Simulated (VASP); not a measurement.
All values below come from r2SCAN meta-GGA, VASP's PBE PAW potentials (set 64) (plane waves; VASP).

The input files of a VASP run:

### POSCAR
```
HgSe
1.0
  0.0000000000   3.0943849913   3.0943849913
  3.0943849913   0.0000000000   3.0943849913
  3.0943849913   3.0943849913   0.0000000000
Hg Se
1 1
direct
  0.0000000000   0.0000000000   0.0000000000
  0.2500000000   0.2500000000   0.2500000000
```

File KPOINTS:
```
Automatic mesh
0
G
  9 9 9
```

**INCAR**
```
! general
SYSTEM  = HgSe
PREC    = Accurate
ENCUT   = 400
LREAL   = .False.
LASPH   = .True.

! electronic loop
EDIFF   = 1E-6
NELM    = 100
ALGO    = Normal
LMAXMIX = 6
LMIXTAU = .True.

! smearing
ISMEAR  = 1
SIGMA   = 0.1

! functional
METAGGA = R2SCAN

! ions
IBRION  = 2
NSW     = 60
ISIF    = 3
EDIFFG  = -0.01

! output
LWAVE   = .False.
LCHARG  = .False.
```

POTCAR, in this order: Hg Se (PBE.64 set). Program: vasp_std.

The resulting files:

File OSZICAR:
```
       N       E                     dE             d eps       ncg     rms          rms(c)
DAV:   1     0.327325173751E+02    0.32733E+02   -0.75519E+03   918   0.101E+03
DAV:   2    -0.657971476193E+02   -0.98530E+02   -0.93445E+02  1110   0.261E+02
DAV:   3    -0.695584121573E+02   -0.37613E+01   -0.37488E+01  1040   0.529E+01
DAV:   4    -0.695762571407E+02   -0.17845E-01   -0.17844E-01  1040   0.364E+00
DAV:   5    -0.695763564211E+02   -0.99280E-04   -0.99280E-04  1025   0.256E-01    0.717E+00
DAV:   6    -0.640109052339E+02    0.55655E+01   -0.36008E+00   925   0.293E+01    0.951E+00
DAV:   7    -0.641439309329E+02   -0.13303E+00   -0.28268E-01   910   0.638E+00    0.577E+00
DAV:   8    -0.640280882446E+02    0.11584E+00   -0.17070E-01   970   0.393E+00    0.126E+00
DAV:   9    -0.641472147944E+02   -0.11913E+00   -0.72104E-02   925   0.249E+00    0.517E-01
DAV:  10    -0.641404989169E+02    0.67159E-02   -0.56439E-03   935   0.847E-01    0.251E-01
DAV:  11    -0.641459145398E+02   -0.54156E-02   -0.48888E-03   920   0.703E-01    0.112E-01
DAV:  12    -0.641481663954E+02   -0.22519E-02   -0.14677E-03   975   0.323E-01    0.564E-02
DAV:  13    -0.641460022876E+02    0.21641E-02   -0.15971E-03   910   0.383E-01    0.532E-02
DAV:  14    -0.641479234365E+02   -0.19211E-02   -0.39297E-04   910   0.178E-01    0.194E-02
DAV:  15    -0.641481627018E+02   -0.23927E-03   -0.48280E-04   915   0.197E-01    0.863E-03
DAV:  16    -0.641482793375E+02   -0.11664E-03   -0.58499E-05   920   0.732E-02    0.270E-03
DAV:  17    -0.641482875584E+02   -0.82209E-05   -0.34722E-06  1000   0.182E-02    0.208E-03
DAV:  18    -0.641482882375E+02   -0.67908E-06   -0.77314E-07   638   0.995E-03
   1 F= -.64148288E+02 E0= -.64148383E+02  d E =-.641483E+02
```

### OUTCAR
```
------------------------ aborting loop because EDIFF is reached ----------------------------------------
  FORCE on cell =-STRESS in cart. coord.  units (eV):
  Direction    XX          YY          ZZ          XY          YZ          ZX
  --------------------------------------------------------------------------------------
  Total        0.0153863      0.0153863      0.0153863      0.0000000      0.0000000      0.0000000
  in kB        0.4159983      0.4159983      0.4159983      0.0000000      0.0000000      0.0000000
  external PRESSURE =       0.4159983 kB  Pullay stress =       0.0000000 kB
  volume of cell :       59.26
      direct lattice vectors                 reciprocal lattice vectors
     0.000000000  3.094384991  3.094384991    -0.161582997  0.161582997  0.161582997
     3.094384991  0.000000000  3.094384991     0.161582997 -0.161582997  0.161582997
     3.094384991  3.094384991  0.000000000     0.161582997  0.161582997 -0.161582997
 POSITION                                       TOTAL-FORCE (eV/Angst)
 -----------------------------------------------------------------------------------
      0.00000      0.00000      0.00000        -0.000000     -0.000000     -0.000000
      1.54719      1.54719      1.54719         0.000000      0.000000      0.000000
 -----------------------------------------------------------------------------------
    total drift:                                0.000002      0.000002      0.000002
  FREE ENERGIE OF THE ION-ELECTRON SYSTEM (eV)
  ---------------------------------------------------
  free  energy   TOTEN  =       -64.1482882375 eV

  energy  without entropy=      -64.1485712019  energy(sigma->0) =      -64.14838256

 reached required accuracy - stopping structural energy minimisation
```
(Selected blocks of OUTCAR.)

The compound is HgSe in the zinc blende structure. It was relaxed first, which changed the volume by +5 %. The start is the result of an earlier pass.
